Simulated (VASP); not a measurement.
**TaO2 in VASP: the effect of strain**

Crystal: TaO2.

```
Ta O
1.0
     1.45731    0.84137    4.67847
    -1.45731    0.84137    4.67847
     0.00000   -1.68276    4.67847
Ta O
1 2
Direct
  0.50000 0.50000 0.50000
  0.75389 0.75389 0.75389
  0.24611 0.24611 0.24611
```

The cell was built by a generator and needn't be a form met in nature.

The cell isn't the ideal one: strain = -0.04.

Alike in all runs:

| Property | Result |
| --- | --- |
| Program | VASP 6.6.1 |
| Task | single point |
| Functional | PBE |
| Potentials or basis | VASP PAW PBE potentials, release 64 (Ta_pv, O) |
| Cutoff | 520 eV |
| k mesh | 10 × 10 × 10 |
| Occupations | fermi-dirac, width 0.05 eV |
| Spin | no spin polarisation |
| Strain kind | biaxial_xy |
| Further INCAR settings | ALGO = Normal; EDIFF = 1e-07; NBANDS = 18 |

```tsv
strain	pressure (GPa)	largest force (eV/Å)
-0.04	30.7	1.59
-0.02	16.1	0.76
-0.01	9.7	0.39
0	4.0	0.04
0.01	?	?
0.02	-5.8	0.58
0.04	-13.7	1.10
```

Q: What does the run with strain 0.01 give?

A: Pressure -1.1 GPa; largest force 0.28 eV/Å.

Worked out: A parabola through the other rows of the pressure, of slope -497 GPa per unit of strain there, gives -1.3 GPa, against the run's -1.1. 

Caveats: an odd number of electrons without spin polarisation forces a metal; a magnetic or distorted state may lie lower.

Cost: 7 timed runs behind this (PBE single point; inputs of 3 atoms) took 67 to 75 s of wall time each (median 72 s), on one MPI rank of Intel Xeon 6975P-C (Granite Rapids). Launch command: `mpirun -np 1 vasp_std > vasp.out`. The hosts were shared with other jobs.
